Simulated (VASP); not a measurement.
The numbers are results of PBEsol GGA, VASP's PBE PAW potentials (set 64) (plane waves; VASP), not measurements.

VASP ran on this input.

POSCAR:
```
AgGaSe2
1
   -2.9600147613     2.9600147613     5.5398465449
    2.9600147613    -2.9600147613     5.5398465449
    2.9600147613     2.9600147613    -5.5398465449
Ga Ag Se
2 2 4
Direct
  0.5000000000   0.5000000000   0.0000000000
  0.2500000000   0.7500000000   0.5000000000
  0.0000000000   0.0000000000   0.0000000000
  0.7500000000   0.2500000000   0.5000000000
  0.8750000000   0.8497931962   0.4747931962
  0.1502068038   0.6250000000   0.0252068038
  0.3750000000   0.4002068038   0.5252068038
  0.5997931962   0.1250000000   0.9747931962
```

**KPOINTS**
```
k-points along high-symmetry lines
10
Line-mode
Reciprocal
  0.000000   0.000000   0.000000 ! GAMMA
  0.000000  -0.000000   0.500000 ! X

  0.000000  -0.000000   0.500000 ! X
  0.250000   0.250000   0.250000 ! P

  0.250000   0.250000   0.250000 ! P
 -0.000000   0.500000   0.000000 ! N

 -0.000000   0.500000   0.000000 ! N
  0.000000   0.000000   0.000000 ! GAMMA

  0.000000   0.000000   0.000000 ! GAMMA
  0.500000   0.500000  -0.500000 ! M

  0.500000   0.500000  -0.500000 ! M
  0.325777   0.674223  -0.325777 ! S

 -0.325777   0.325777   0.325777 ! S_0
  0.000000   0.000000   0.000000 ! GAMMA

  0.000000  -0.000000   0.500000 ! X
 -0.151553   0.151553   0.500000 ! R

  0.500000   0.500000  -0.151553 ! G
  0.500000   0.500000  -0.500000 ! M
```

### INCAR
```
LASPH  =  .TRUE.   ! aspherical one-centre terms
PREC  =  Accurate
LORBIT  =  11   ! lm-projected
ICHARG  =  11   ! fixed density
ALGO  =  Normal   ! blocked Davidson
SYSTEM  =  AgGaSe2
ENCUT  =  400   ! plane-wave cut-off (eV)
LMAXMIX  =  4
LREAL  =  .FALSE.   ! projection in real space or not
SIGMA  =  0.05   ! width (eV)
GGA  =  PS   ! PBEsol
LWAVE  =  .FALSE.
EDIFF  =  1E-7   ! SCF stop (eV)
LCHARG  =  .FALSE.
NELM  =  100   ! most electronic steps
ISMEAR  =  0   ! Gaussian
```

POTCAR, in this order: Ga_d Ag Se (PBE.64 set). Program: vasp_std. Read from the step before: CHGCAR.

The resulting files:

OUTCAR:
```
 ion  position               nearest neighbor table
   1  0.500  0.500  0.000-   5 2.42   6 2.42   7 2.42   8 2.42
   2  0.250  0.750  0.500-   5 2.42   6 2.42   7 2.42   8 2.42
   3  0.000  0.000  0.000-   7 2.60   6 2.60   8 2.60   5 2.60
   4  0.750  0.250  0.500-   6 2.60   5 2.60   7 2.60   8 2.60
   5  0.875  0.850  0.475-   1 2.42   2 2.42   3 2.60   4 2.60
   6  0.150  0.625  0.025-   1 2.42   2 2.42   3 2.60   4 2.60
   7  0.375  0.400  0.525-   1 2.42   2 2.42   4 2.60   3 2.60
   8  0.600  0.125  0.975-   1 2.42   2 2.42   4 2.60   3 2.60
  LATTYP: Found a body centered tetragonal cell.
 ALAT       =     5.9200295226
 C/A-ratio  =     1.8715604453
 Subroutine PRICEL returns:
 Original cell was already a primitive cell.
 Subroutine GETGRP returns: Found  8 space group operations
The static configuration has the point symmetry S_4 .
 The point group associated with its full space group is D_2d.
The dynamic configuration has the point symmetry S_4 .
 Subroutine INISYM returns: Found  8 space group operations
   k-points           NKPTS =     90   k-points in BZ     NKDIM =     90   number of bands    NBANDS=     43
   number of dos      NEDOS =    301   number of ions     NIONS =      8
   total plane-waves  NPLWV = 110592
   dimension x,y,z NGX =    48 NGY =   48 NGZ =   48
   dimension x,y,z NGXF=    96 NGYF=   96 NGZF=   96
   ions per type =               2   2   4
   PREC   = accura    normal or accurate (medium, high low for compatibility)
   ISTART =      0    job   : 0-new  1-cont  2-samecut
   ICHARG =     11    charge: 1-file 2-atom 10-const
   ISPIN  =      1    spin polarized calculation?
   LNONCOLLINEAR =      F non collinear calculations
   LSORBIT =      F    spin-orbit coupling
   INIWAV =      1    electr: 0-lowe 1-rand  2-diag
   ENCUT  =  400.0 eV  29.40 Ry    5.42 a.u.  11.32 11.32 11.32*2*pi/ulx,y,z
   NELM   =    100;   NELMIN=  2; NELMDL= -5     # of ELM steps
   EDIFF  = 0.1E-06   stopping-criterion for ELM
   LREAL  =      F    real-space projection
   NLSPLINE    = F    spline interpolate recip. space projectors
   LMAXMIX     =    4 max onsite mixed and CHGCAR
   VOSKOWN=      0    Vosko Wilk Nusair interpolation
   EDIFFG = 0.1E-05   stopping-criterion for IOM
   NSW    =      0    number of steps for IOM
   NBLOCK =      1;   KBLOCK =      1    inner block; outer block
   IBRION =     -1    ionic relax: 0-MD 1-quasi-New 2-CG
   NFREE  =      0    steps in history (QN), initial steepest desc. (CG)
   ISIF   =      2    stress and relaxation
   ISYM   =      2    0-nonsym 1-usesym 2-fastsym
   TEIN   =    0.0    initial temperature
   TEBEG  =    0.0;   TEEND  =   0.0 temperature during run
   SMASS  =  -3.00    Nose mass-parameter (am)
   PSTRESS=    0.0 pullay stress
   NELECT =      72.0000    total number of electrons
   EFERMI =   0.00;   METHOD = LEGACY
   ISMEAR =     0;   SIGMA  =   0.05  broadening in eV -4-tet -1-fermi 0-gaus
   IALGO  =     38    algorithm
   LDIAG  =      T    sub-space diagonalisation (order eigenvalues)
   IMIX   =      4    mixing-type and parameters
     AMIX     =   0.40;   BMIX     =  1.00
     AMIX_MAG =   1.60;   BMIX_MAG =  1.00
     AMIN     =   0.10
   GGA     = PS    functional components
   VOSKOWN =     0    Vosko Wilk Nusair interpolation
   LHFCALC =     F    Hartree Fock is set to
   LHFONE  =     F    Hartree Fock one center treatment
   AEXX    =    0.0000 exact exchange contribution
   IVDW    =     0    specifies the selected vdW correction
   LEPSILON=     F    determine dielectric tensor
   LRPA    =     F    only Hartree local field effects (RPA)
  energy-cutoff  :      400.00
  volume of cell :      194.15
      direct lattice vectors                 reciprocal lattice vectors
    -2.960014761  2.960014761  5.539846545     0.000000000  0.168918077  0.090255208
     2.960014761 -2.960014761  5.539846545     0.168918077  0.000000000  0.090255208
     2.960014761  2.960014761 -5.539846545     0.168918077  0.168918077  0.000000000
 k-point     1 :   0.0000 0.0000 0.0000  plane waves:    3571
 k-point     2 :   0.0000 0.0000 0.0556  plane waves:    3551
...
```

### OSZICAR
```
       N       E                     dE             d eps       ncg     rms          rms(c)
DAV:   1     0.587606070193E+03    0.58761E+03   -0.28022E+04  8526   0.170E+03
DAV:   2     0.488708200058E+02   -0.53874E+03   -0.52300E+03  8653   0.494E+02
DAV:   3    -0.274287657694E+02   -0.76300E+02   -0.74795E+02  9118   0.141E+02
DAV:   4    -0.312663910988E+02   -0.38376E+01   -0.38157E+01  9261   0.352E+01
DAV:   5    -0.313690183947E+02   -0.10263E+00   -0.10242E+00  9848   0.528E+00
DAV:   6    -0.313748144396E+02   -0.57960E-02   -0.57951E-02 11369   0.115E+00
DAV:   7    -0.313748622477E+02   -0.47808E-04   -0.47804E-04  9831   0.112E-01
DAV:   8    -0.313748636995E+02   -0.14517E-05   -0.14519E-05 11115   0.199E-02
DAV:   9    -0.313748637150E+02   -0.15500E-07   -0.15597E-07  7359   0.210E-03
   1 F= -.31374864E+02 E0= -.31374860E+02  d E =-.837748E-05
```

**OUTCAR**
```
 val. band max:        3.3642079511   @ k =   0.0000   0.0000   0.0000

 cond. band min:       3.6031412206   @ k =   0.0000   0.0000   0.0000



 k-point     1 :       0.0000    0.0000    0.0000
  band No.  band energies     occupation
      1     -11.7696      2.00000
      2     -11.7684      2.00000
      3     -11.7684      2.00000
      4     -11.6226      2.00000
      5     -11.6086      2.00000
      6     -11.6086      2.00000
      7     -11.5609      2.00000
      8     -11.5533      2.00000
      9     -11.5519      2.00000
     10     -11.5403      2.00000
     11     -10.5778      2.00000
     12      -9.1797      2.00000
     13      -9.1797      2.00000
     14      -9.1335      2.00000
     15      -4.0554      2.00000
     16      -2.1933      2.00000
     17      -1.3197      2.00000
     18      -1.2774      2.00000
     19      -0.8594      2.00000
     20      -0.8172      2.00000
     21      -0.8172      2.00000
     22      -0.7790      2.00000
     23      -0.7790      2.00000
     24      -0.5578      2.00000
     25      -0.1465      2.00000
     26      -0.1465      2.00000
     27      -0.0347      2.00000
     28       0.0577      2.00000
     29       0.3928      2.00000
     30       0.7808      2.00000
     31       1.2773      2.00000
     32       1.3499      2.00000
     33       1.3499      2.00000
     34       3.1229      2.00000
     35       3.1229      2.00000
     36       3.3642      1.99928
     37       3.6031      0.00073
     38       5.6395      0.00000
     39       6.1837      0.00000
     40       7.6411      0.00000
     41       7.6419      0.00000
     42       7.7528      0.00000
     43       8.1789      0.00000

 k-point     2 :       0.0000    0.0000    0.0556
  band No.  band energies     occupation
      1     -11.7700      2.00000
      2     -11.7687      2.00000
      3     -11.7672      2.00000
      4     -11.6225      2.00000
      5     -11.6106      2.00000
      6     -11.6087      2.00000
...
```

The density is held fixed in this step, so its total energy and stress have no physical meaning.

The compound is AgGaSe2 in the chalcopyrite structure. It was relaxed first.
